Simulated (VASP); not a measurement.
A cell of LiH (rock salt) near equilibrium:

```yaml
crystal:
  lattice:
    - [0.00000, 1.99919, 1.99919]
    - [1.99919, 0.00000, 1.99919]
    - [1.99919, 1.99919, 0.00000]
  atoms:
    - { symbol: Li, position: [0.00000, 0.00000, 0.00000] }
    - { symbol: H, position: [0.50000, 0.50000, 0.50000] }
```

These are PBE GGA, VASP's PBE PAW potentials (set 64) (plane waves; VASP) values and carry that method's errors.

```
run               ΔE (meV/atom)   σxx   σyy   σzz  largest shear component, with its sign (GPa)  gap (eV)
----------------  -------------  ----  ----  ----  --------------------------------------------  --------
as it is                    0.0  0.01  0.01  0.01                                          0.00      2.97
after one change            2.4  0.41  0.41  2.92                                          0.00      2.66
```
Stress is in GPa, positive when the cell is compressed; gaps are those on the k-mesh, and 0.00 means metallic.

Which change was made?
(A) uniaxial strain of -3.0 % along z
(B) shear strain γ_yz = -0.5 %
(C) biaxial strain of -0.5 % in the yz plane
(D) uniaxial strain of -1.0 % along x

A, uniaxial strain of -3.0 % along z

The compound is LiH in the rock salt structure.
